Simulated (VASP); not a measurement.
# ScIn (P6_3/mmc) in VASP: relaxation of cell and atoms with PBEsol

Aim: the relaxation of cell and atoms of ScIn with PBEsol.

Program: VASP 6.6.1. These are calculated values, not measurements. Logs are shortened: lines on timing, memory, paths and dates and some standing lists are left out, and cuts for length are marked.

**1. The cell of the first run**

It takes space group P6_3/mmc (No. 194, hexagonal). The conventional cell has a = 3.383 Å, b = 3.383 Å, c = 9.430 Å, α = 90.00°, β = 90.00°, γ = 120.00°. Sc (site symmetry -3m) has 6 In at 3.06 Å and 6 Sc at 3.38 Å within 4.0 Å. In (site symmetry -6m2) has 6 Sc at 3.06 Å and 6 In at 3.38 Å within 4.0 Å.

**2. Relaxation of cell and atoms, PBEsol**

File INCAR:

```
PREC     = Accurate       # precision mode
ENCUT    = 500            # plane-wave cutoff, eV
EDIFF    = 1E-7           # SCF threshold, eV
ISMEAR   = 1              # smearing method
SIGMA    = 0.1            # smearing width, eV
LREAL    = F              # projectors in reciprocal space
LASPH    = T              # aspherical terms in the spheres
NELM     = 120            # most SCF steps
ALGO     = Normal         # electronic algorithm
ISIF     = 3              # what is computed and relaxed
LWAVE    = F              # write WAVECAR
LCHARG   = F              # write CHGCAR
GGA      = PS             # functional
IBRION   = 2              # ionic algorithm
NSW      = 80             # ionic steps
EDIFFG   = -0.03          # ionic threshold
GGA_COMPAT= F            
NELMIN   = 4
```

File KPOINTS:

```
regular mesh
0
Gamma
  6 6 2
```

File POSCAR:

```
ScIn
1.0
    3.3834191714      0.0000000000      0.0000000000
   -1.6917095857      2.9301269541      0.0000000000
    0.0000000000      0.0000000000      9.4297537805
Sc In
2 2
Direct
    0.0000000000      0.0000000000      0.0000000000
    0.0000000000      0.0000000000      0.5000000000
    0.3333333333      0.6666666667      0.2500000000
    0.6666666667      0.3333333333      0.7500000000
```

Potentials or basis: VASP PAW PBE potentials, release 64 (Sc_sv, In_d).

Run with:

```sh
$ cat potpaw_PBE.64/Sc_sv/POTCAR potpaw_PBE.64/In_d/POTCAR > POTCAR
$ mpirun -np 1 vasp_std > vasp.out
```

OUTCAR:

```text
PREC = Accurate
   ENCUT = 500
   EDIFF = 1E-7
   ISMEAR = 1
   LREAL = F
   LASPH = T
   NELM = 120
   ISIF = 3
   GGA = PS
   IBRION = 2
   NSW = 80
   EDIFFG = -0.03
   NELMIN = 4

 ion  position               nearest neighbor table
   1  0.000  0.000  0.000-   3 3.06   4 3.06   4 3.06   3 3.06   4 3.06   3 3.06
   2  0.000  0.000  0.500-   3 3.06   4 3.06   4 3.06   3 3.06   4 3.06   3 3.06
   3  0.333  0.667  0.250-   1 3.06   2 3.06   1 3.06   2 3.06   1 3.06   2 3.06
   4  0.667  0.333  0.750-   1 3.06   2 3.06   1 3.06   2 3.06   1 3.06   2 3.06

  LATTYP: Found a hexagonal cell.
 ALAT       =     3.3834191714
 C/A-ratio  =     2.7870486342

  Lattice vectors:

 A1 = (   3.3834191714,   0.0000000000,   0.0000000000)
 A2 = (  -1.6917095857,   2.9301269541,   0.0000000000)
 A3 = (   0.0000000000,   0.0000000000,   9.4297537805)

Analysis of symmetry for initial positions (statically):
=====================================================================
 Subroutine PRICEL returns:
 Original cell was already a primitive cell.

 Routine SETGRP: Setting up the symmetry group for a
 hexagonal supercell.

 Subroutine GETGRP returns: Found 24 space group operations
 (whereof 12 operations were pure point group operations)
 out of a pool of 24 trial point group operations.

The static configuration has the point symmetry D_3d.
 The point group associated with its full space group is D_6h.

Analysis of symmetry for dynamics (positions and initial velocities):
=====================================================================
 Subroutine PRICEL returns:
 Original cell was already a primitive cell.

 Routine SETGRP: Setting up the symmetry group for a
 hexagonal supercell.

 Subroutine GETGRP returns: Found 24 space group operations
 (whereof 12 operations were pure point group operations)
 out of a pool of 24 trial point group operations.

The dynamic configuration has the point symmetry D_3d.
 The point group associated with its full space group is D_6h.

 Subroutine INISYM returns: Found 24 space group operations
 (whereof 12 operations are pure point group operations),
 and found     1 'primitive' translations

----------------------------------------------------------------------------------------

                                     Primitive cell

  volume of cell :      93.4851

  direct lattice vectors                    reciprocal lattice vectors
     3.383419171  0.000000000  0.000000000     0.295559004  0.170641070  0.000000000
    -1.691709586  2.930126954  0.000000000     0.000000000  0.341282141  0.000000000
     0.000000000  0.000000000  9.429753781     0.000000000  0.000000000  0.106047308

  length of vectors
     3.383419171  3.383419171  9.429753781     0.341282141  0.341282141  0.106047308

  position of ions in fractional coordinates (direct lattice)
     0.000000000  0.000000000  0.000000000
     0.000000000  0.000000000  0.500000000
     0.333333333  0.666666667  0.250000000
     0.666666667  0.333333333  0.750000000

  ion indices of the primitive-cell ions
   primitive index   ion index
                 1           1
                 2           2
                 3           3
                 4           4

----------------------------------------------------------------------------------------

 KPOINTS: regular mesh

Automatic generation of k-mesh.
 Grid dimensions read from file:
 generate k-points for:    6    6    2

 Generating k-lattice:

  Cartesian coordinates                     Fractional coordinates (reciprocal lattice)
     0.049259834  0.028440178  0.000000000     0.166666667  0.000000000  0.000000000
     0.000000000  0.056880357  0.000000000     0.000000000  0.166666667  0.000000000
     0.000000000  0.000000000  0.053023654     0.000000000  0.000000000  0.500000000

  Length of vectors
     0.056880357  0.056880357  0.053023654

  Shift w.r.t. Gamma in fractional coordinates (k-lattice)
     0.000000000  0.000000000  0.000000000

 Subroutine IBZKPT returns following result:
 ===========================================

 Found     14 irreducible k-points:

 Following reciprocal coordinates:
            Coordinates               Weight
  0.000000  0.000000  0.000000      1.000000
  0.166667  0.000000  0.000000      6.000000
  0.333333  0.000000  0.000000      6.000000
  0.500000  0.000000  0.000000      3.000000
  0.166667  0.166667  0.000000      6.000000
  0.333333  0.166667  0.000000     12.000000
  0.333333  0.333333  0.000000      2.000000
  0.000000  0.000000  0.500000      1.000000
  0.166667  0.000000  0.500000      6.000000
  0.333333  0.000000  0.500000      6.000000
  0.500000  0.000000  0.500000      3.000000
  0.166667  0.166667  0.500000      6.000000
  0.333333  0.166667  0.500000     12.000000
  0.333333  0.333333  0.500000      2.000000
   k-points           NKPTS =     14   k-points in BZ     NKDIM =     14   number of bands    NBANDS=     28
   number of dos      NEDOS =    301   number of ions     NIONS =      4
   total plane-waves  NPLWV =  54880
   dimension x,y,z NGX =    28 NGY =   28 NGZ =   70
   dimension x,y,z NGXF=    56 NGYF=   56 NGZF=  140
   ions per type =               2   2
   NGX,Y,Z   is equivalent  to a cutoff of  13.76, 13.76, 12.34 a.u.
   NGXF,Y,Z  is equivalent  to a cutoff of  27.52, 27.52, 24.68 a.u.
 SYSTEM =  unknown system
   PREC   = accura    normal or accurate (medium, high low for compatibility)
   ISTART =      0    job   : 0-new  1-cont  2-samecut
   ICHARG =      2    charge: 1-file 2-atom 10-const
   ISPIN  =      1    spin polarized calculation?
   LNONCOLLINEAR =      F non collinear calculations
   LSORBIT =      F    spin-orbit coupling
   LASPH  =      T    aspherical Exc in radial PAW
   ENCUT  =  500.0 eV  36.75 Ry    6.06 a.u.   6.17  6.17 17.19*2*pi/ulx,y,z
   NELM   =    120;   NELMIN=  4; NELMDL= -5     # of ELM steps
   EDIFF  = 0.1E-06   stopping-criterion for ELM
   LREAL  =      F    real-space projection
   EDIFFG = -.3E-01   stopping-criterion for IOM
   NSW    =     80    number of steps for IOM
   IBRION =      2    ionic relax: 0-MD 1-quasi-New 2-CG
   NFREE  =      1    steps in history (QN), initial steepest desc. (CG)
   ISIF   =      3    stress and relaxation
   ISYM   =      2    0-nonsym 1-usesym 2-fastsym
   POTIM  = 0.5000    time-step for ionic-motion
   TEBEG  =    0.0;   TEEND  =   0.0 temperature during run
   PSTRESS=    0.0 pullay stress
   NELECT =      48.0000    total number of electrons
   NUPDOWN=      -1.0000    fix difference up-down
   EMIN   =  10.00;   EMAX   =-10.00  energy-range for DOS
   EFERMI =   0.00;   METHOD = LEGACY
   ISMEAR =     1;   SIGMA  =   0.10  broadening in eV -4-tet -1-fermi 0-gaus
   EFERMI_NEDOS =   21; number of points for ismear=-14 and -15
   IALGO  =     38    algorithm
   IMIX   =      4    mixing-type and parameters
     AMIX     =   0.40;   BMIX     =  1.00
     AMIX_MAG =   1.60;   BMIX_MAG =  1.00
  volume/ion in A,a.u.               =      23.37       157.72
  Fermi-wavevector in a.u.,A,eV,Ry     =   1.310915  2.477269 23.381570  1.718497
  Thomas-Fermi vector in A             =   2.441412
   LORBIT       =      0    0 simple, 1 ext, 2 COOP (PROOUT), +10 PAW based schemes
   GGA     = PS    functional components
   LHFCALC =     F    Hartree Fock is set to
   AEXX    =    0.0000 exact exchange contribution
   IVDW    =     0    specifies the selected vdW correction
   LEPSILON=     F    determine dielectric tensor
   LRPA    =     F    only Hartree local field effects (RPA)
 conjugate gradient relaxation of ions
 non-spin polarized calculation
 Methfessel and Paxton  Order N= 1 SIGMA  =   0.10
  energy-cutoff  :      500.00
  volume of cell :       93.49
 maximum number of plane-waves:      2404
 NGX is ok and might be reduce to    28
   NGX = 13   NGY = 13   NGZ = 35

--------------------------------------- Ionic step        1  -------------------------------------------

 number of electron      48.0000003 magnetization

 Free energy of the ion-electron system (eV)
  ---------------------------------------------------
  ext. energy  EPLUGINS =         0.00000000
  ---------------------------------------------------
  free energy    TOTEN  =       -20.43020502 eV

  energy without entropy =      -20.42611571  energy(sigma->0) =      -20.42884192

------------------------ aborting loop because EDIFF is reached ----------------------------------------

  FORCE on cell =-STRESS in cart. coord.  units (eV):
  Direction    XX          YY          ZZ          XY          YZ          ZX
  --------------------------------------------------------------------------------------
  -------------------------------------------------------------------------------------
  Total       -0.4012917     -0.4012917      0.9237889      0.0000000      0.0000000      0.0000000
  in kB       -6.8774616     -6.8774616     15.8321808      0.0000000      0.0000000      0.0000000
  external PRESSURE =       0.6924192 kB  Pullay stress =       0.0000000 kB

 VOLUME and BASIS-vectors are now :
 -----------------------------------------------------------------------------
  energy-cutoff  :      500.00
  volume of cell :       93.49
      direct lattice vectors                 reciprocal lattice vectors
     3.383419171  0.000000000  0.000000000     0.295559004  0.170641070  0.000000000
    -1.691709586  2.930126954  0.000000000     0.000000000  0.341282141  0.000000000
     0.000000000  0.000000000  9.429753781     0.000000000  0.000000000  0.106047308
[... 115 lines left out ...]
 POSITION                                       TOTAL-FORCE (eV/Angst)
 -----------------------------------------------------------------------------------
      3.34286      0.00000      0.00000         0.000000      0.000000      0.000000
      3.34286      0.00000      4.79765        -0.000000      0.000000      0.000000
     -0.00000      1.93000      2.39883        -0.000000      0.000000      0.000000
      1.67143      0.96500      7.19648         0.000000     -0.000000     -0.000000
 -----------------------------------------------------------------------------------
    total drift:                                0.000000     -0.000000      0.000000

  FREE ENERGIE OF THE ION-ELECTRON SYSTEM (eV)
  ---------------------------------------------------
  free  energy   TOTEN  =       -20.4430421120 eV

  energy  without entropy=      -20.4405530583  energy(sigma->0) =      -20.44221243

--------------------------------------- Ionic step        5  -------------------------------------------

 number of electron      47.9999990 magnetization

 Free energy of the ion-electron system (eV)
  ---------------------------------------------------
  ext. energy  EPLUGINS =         0.00000000
  ---------------------------------------------------
  free energy    TOTEN  =       -20.44325740 eV

  energy without entropy =      -20.44076182  energy(sigma->0) =      -20.44242554

 E-fermi :   6.1968     XC(G=0): -10.5893

 val. band max:        6.1324034566   @ k =   0.3333   0.1667   0.0000
 cond. band min:       6.2194998117   @ k =   0.3333   0.0000   0.0000
 fundamental gap:      0.0870963551
 Fermi energy:         6.1968079702

 k-point     1 :       0.0000    0.0000    0.0000
  band No.  band energies     occupation
      1     -43.3325      2.00000
      2     -43.3323      2.00000
      3     -22.0830      2.00000
      4     -22.0753      2.00000
      5     -21.9154      2.00000
      6     -21.9154      2.00000
[... 20 lines left out ...]
     27       7.7028     -0.00000
[... 424 lines left out ...]
 POSITION                                       TOTAL-FORCE (eV/Angst)
 -----------------------------------------------------------------------------------
     -0.00000      0.00000      0.00000        -0.000000      0.000000     -0.000000
      0.00000      0.00000      4.79972        -0.000000     -0.000000     -0.000000
     -0.00000      1.93277      2.39986         0.000000      0.000000      0.000000
      1.67383      0.96639      7.19957        -0.000000     -0.000000     -0.000000
 -----------------------------------------------------------------------------------
    total drift:                                0.000000     -0.000000      0.000000

  FREE ENERGIE OF THE ION-ELECTRON SYSTEM (eV)
  ---------------------------------------------------
  free  energy   TOTEN  =       -20.4432574018 eV

  energy  without entropy=      -20.4407618208  energy(sigma->0) =      -20.44242554

 reached required accuracy - stopping structural energy minimisation
```

Wall time 2.8 min (1 thread of Intel Xeon 8481C, shared host); peak memory 0.24 GiB.

What came out:

```
Free energy                           : -20.4433 eV
Relaxed volume                        : 23.29 Å³/atom
Relaxed cell                          : a = 3.348 Å, b = 3.348 Å, c = 9.599 Å, α = 90.00°, β = 90.00°, γ = 120.00°
Space group after relaxing (to 0.1 Å) : P6_3/mmc (No. 194)
Energy gained by relaxing             : 3.3 meV/atom
Ionic steps                           : 5
Pressure after relaxing               : 0.0 GPa
Band gap on the k mesh                : zero (bands 24 and 25 overlap by 1.49 eV)
```

The path:
| step | energy change (eV) | largest force (eV/Å) | pressure (GPa) | volume (Å³) |
| --- | --- | --- | --- | --- |
| 1 | 0.0000 | 0.0000 | 0.07 | 93.49 |
| 2 | -0.0103 | 0.0000 | -0.22 | 93.61 |
| 3 | -0.0124 | 0.0000 | -0.38 | 93.69 |
| 4 | -0.0128 | 0.0000 | 0.21 | 92.86 |
| 5 | -0.0131 | 0.0000 | 0.00 | 93.17 |

Final structure:
```
Sc In
1.0
     3.34766    0.00000    0.00000
    -1.67383    2.89916    0.00000
     0.00000    0.00000    9.59943
Sc In
2 2
Direct
  0.00000 0.00000 0.00000
  0.00000 0.00000 0.50000
  0.33333 0.66667 0.25000
  0.66667 0.33333 0.75000
```

Caveat: the PAW data sets were made with another functional, which shifts forces and pressure a little; spin-orbit coupling is left out, which moves the levels of the heavy elements.

The gap in the log of VASP goes by the Fermi energy; the results here count the filled bands.